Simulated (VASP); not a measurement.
Calculation: rev-vdW-DF2, VASP's PBE PAW potentials (set 64) (plane waves; VASP).

The input files of a VASP run:

### KPOINTS
```
Automatic mesh
0
Gamma
7 7 4
0 0 0
```

INCAR:
```
# general
SYSTEM  =ZrSe2
PREC    =Accurate
ENCUT   =520
LREAL   =.FALSE.   # projection in real space or not
LASPH   =.TRUE.   # aspherical one-centre terms

# electronic loop
EDIFF   =1E-7
NELM    =100
ALGO    =Normal   # blocked Davidson
LMAXMIX =4

# smearing
ISMEAR  =0   # Gaussian
SIGMA   =0.05   # width (eV)

# functional
GGA     =MK
LUSE_VDW=.TRUE.
AGGAC   =0.0
PARAM1  =0.1234568
PARAM2  =0.7114
ZAB_VDW =-1.8867

# ions
IBRION  =2   # conjugate gradients
NSW     =30   # most ionic steps
ISIF    =4   # ions and shape, fixed volume
EDIFFG  =-0.01   # ionic stop

# output
LWAVE   =.FALSE.
LCHARG  =.FALSE.
```

**POSCAR**
```
ZrSe2
1.0
  1.8867103147  -3.2678783526   0.0000000000
  1.8867103147   3.2678783526   0.0000000000
  0.0000000000   0.0000000000   6.1339169428
Zr Se
1 2
Cart
  1.8867103147  -3.2678783526   0.0000000000
  1.8867103147   1.0892949628   1.5885370405
  1.8867103147  -1.0892949628   4.5453799023
```

POTCAR, in this order: Zr_sv Se (PBE.64 set). Program: vasp_std.

Question: What does the run give for the energy per atom (σ→0)?

Answer: 
```yaml
energy per atom (σ→0): -4.858 eV/atom
```

File OSZICAR:
```
...
   1 F= -.14572451E+02 E0= -.14572449E+02  d E =-.145725E+02
       N       E                     dE             d eps       ncg     rms          rms(c)
DAV:   1    -0.145726363242E+02   -0.18562E-03   -0.73957E-03   912   0.707E-01    0.559E-02
DAV:   2    -0.145725427094E+02    0.93615E-04   -0.46852E-04  1104   0.127E-01    0.292E-02
DAV:   3    -0.145725272114E+02    0.15498E-04   -0.47400E-05  1160   0.472E-02    0.152E-02
DAV:   4    -0.145725225417E+02    0.46697E-05   -0.10021E-05  1184   0.229E-02    0.520E-03
DAV:   5    -0.145725224449E+02    0.96779E-07   -0.70593E-07  1096   0.576E-03
   2 F= -.14572522E+02 E0= -.14572521E+02  d E =-.716737E-04
```

The compound is ZrSe2 in the 1T layered structure. This run relaxes it. Symmetry was kept, so distortions that lower it aren't found.
